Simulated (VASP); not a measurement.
Method: PBE GGA with D4 dispersion, VASP's PBE PAW potentials (set 64) (plane waves; VASP).

VASP ran on this input.

### POSCAR
```
Na2S
1
    0.0000000000     3.2638272317     3.2638272317
    3.2638272317     0.0000000000     3.2638272317
    3.2638272317     3.2638272317     0.0000000000
Na S
2 1
Direct
  0.2500000000   0.2500000000   0.2500000000
  0.7500000000   0.7500000000   0.7500000000
  0.0000000000   0.0000000000   1.0000000000
```

### INCAR
```
SYSTEM = Na2S
PREC = Accurate
ENCUT = 520
EDIFF = 1E-7
NELM = 100
ALGO = Normal
LREAL = .FALSE.
LASPH = .TRUE.
ISMEAR = 0
SIGMA = 0.05
GGA = PE
IVDW = 13
LWAVE = .FALSE.
LCHARG = .FALSE.
ISIF = 2
```

### KPOINTS
```
Automatic mesh
0
gamma
6 6 6
```

POTCAR, in this order: Na_pv S (PBE.64 set). Program: vasp_std.

The run wrote:

File OUTCAR:
```
 ion  position               nearest neighbor table
   1  0.250  0.250  0.250-
   2  0.750  0.750  0.750-
   3  0.000  0.000  0.000-
  LATTYP: Found a face centered cubic cell.
 ALAT       =     6.5276544634
 Subroutine PRICEL returns:
 Original cell was already a primitive cell.
 Subroutine GETGRP returns: Found 48 space group operations
The static configuration has the point symmetry O_h .
The dynamic configuration has the point symmetry O_h .
 Subroutine INISYM returns: Found 48 space group operations
 Subroutine IBZKPT returns following result:
 Found     16 irreducible k-points:

 Following reciprocal coordinates:
            Coordinates               Weight
  0.000000  0.000000  0.000000      1.000000
  0.166667  0.000000  0.000000      8.000000
  0.333333  0.000000  0.000000      8.000000
  0.500000  0.000000  0.000000      4.000000
  0.166667  0.166667  0.000000      6.000000
  0.333333  0.166667  0.000000     24.000000
  0.500000  0.166667  0.000000     24.000000
 -0.333333  0.166667  0.000000     24.000000
 -0.166667  0.166667  0.000000     12.000000
  0.333333  0.333333  0.000000      6.000000
  0.500000  0.333333  0.000000     24.000000
 -0.333333  0.333333  0.000000     12.000000
  0.500000  0.500000  0.000000      3.000000
  0.500000  0.333333  0.166667     24.000000
 -0.333333  0.333333  0.166667     24.000000
 -0.333333  0.500000  0.166667     12.000000
   k-points           NKPTS =     16   k-points in BZ     NKDIM =     16   number of bands    NBANDS=     14
   number of dos      NEDOS =    301   number of ions     NIONS =      3
   total plane-waves  NPLWV =  46656
   dimension x,y,z NGX =    36 NGY =   36 NGZ =   36
   dimension x,y,z NGXF=    72 NGYF=   72 NGZF=   72
   ions per type =               2   1
   PREC   = accura    normal or accurate (medium, high low for compatibility)
...
```

OSZICAR:
```
       N       E                     dE             d eps       ncg     rms          rms(c)
DAV:   1     0.144282582016E+03    0.14428E+03   -0.10567E+04   448   0.148E+03
DAV:   2    -0.131551639344E+00   -0.14441E+03   -0.14207E+03   490   0.361E+02
DAV:   3    -0.106271789196E+02   -0.10496E+02   -0.10452E+02   556   0.979E+01
DAV:   4    -0.108187114905E+02   -0.19153E+00   -0.19138E+00   538   0.144E+01
DAV:   5    -0.108227002978E+02   -0.39888E-02   -0.39886E-02   584   0.201E+00    0.371E+00
DAV:   6    -0.100161610883E+02    0.80654E+00   -0.17851E+00   524   0.669E+00    0.299E+00
DAV:   7    -0.996287388169E+01    0.53287E-01   -0.23910E-01   510   0.247E+00    0.195E+00
DAV:   8    -0.997186532033E+01   -0.89914E-02   -0.17632E-02   478   0.128E+00    0.567E-01
DAV:   9    -0.997184907027E+01    0.16250E-04   -0.29726E-04   588   0.161E-01    0.493E-01
DAV:  10    -0.997366902725E+01   -0.18200E-02   -0.56942E-03   448   0.483E-01    0.238E-01
DAV:  11    -0.997363278784E+01    0.36239E-04   -0.23443E-04   514   0.120E-01    0.111E-01
DAV:  12    -0.997365250644E+01   -0.19719E-04   -0.14604E-04   448   0.910E-02    0.609E-02
DAV:  13    -0.997365458750E+01   -0.20811E-05   -0.10811E-05   484   0.222E-02    0.280E-02
DAV:  14    -0.997365332033E+01    0.12672E-05   -0.54901E-06   512   0.165E-02    0.261E-03
DAV:  15    -0.997365340622E+01   -0.85890E-07   -0.96859E-07   478   0.545E-03
   1 F= -.10208289E+02 E0= -.10208289E+02  d E =-.878456E-15
```

### OUTCAR
```
------------------------ aborting loop because EDIFF is reached ----------------------------------------
  Edisp (eV):   -0.23464
  FORCE on cell =-STRESS in cart. coord.  units (eV):
  Direction    XX          YY          ZZ          XY          YZ          ZX
  --------------------------------------------------------------------------------------
  Total      -0.05028    -0.05028    -0.05028     0.00000     0.00000    -0.00000
  in kB      -1.15847    -1.15847    -1.15847     0.00000     0.00000    -0.00000
  external pressure =       -1.16 kB  Pullay stress =        0.00 kB
  volume of cell :       69.54
      direct lattice vectors                 reciprocal lattice vectors
     0.000000000  3.263827232  3.263827232    -0.153194383  0.153194383  0.153194383
     3.263827232  0.000000000  3.263827232     0.153194383 -0.153194383  0.153194383
     3.263827232  3.263827232  0.000000000     0.153194383  0.153194383 -0.153194383
 POSITION                                       TOTAL-FORCE (eV/Angst)
 -----------------------------------------------------------------------------------
      1.63191      1.63191      1.63191         0.000000      0.000000      0.000000
      4.89574      4.89574      4.89574        -0.000000     -0.000000     -0.000000
      0.00000      0.00000      0.00000         0.000000      0.000000      0.000000
 -----------------------------------------------------------------------------------
    total drift:                                0.000000      0.000000      0.000000
  FREE ENERGIE OF THE ION-ELECTRON SYSTEM (eV)
  ---------------------------------------------------
  free  energy   TOTEN  =       -10.2082885210 eV

  energy  without entropy=      -10.2082885210  energy(sigma->0) =      -10.20828852
```
(Selected blocks of OUTCAR.)

The compound is Na2S in the antifluorite structure. It was relaxed first.
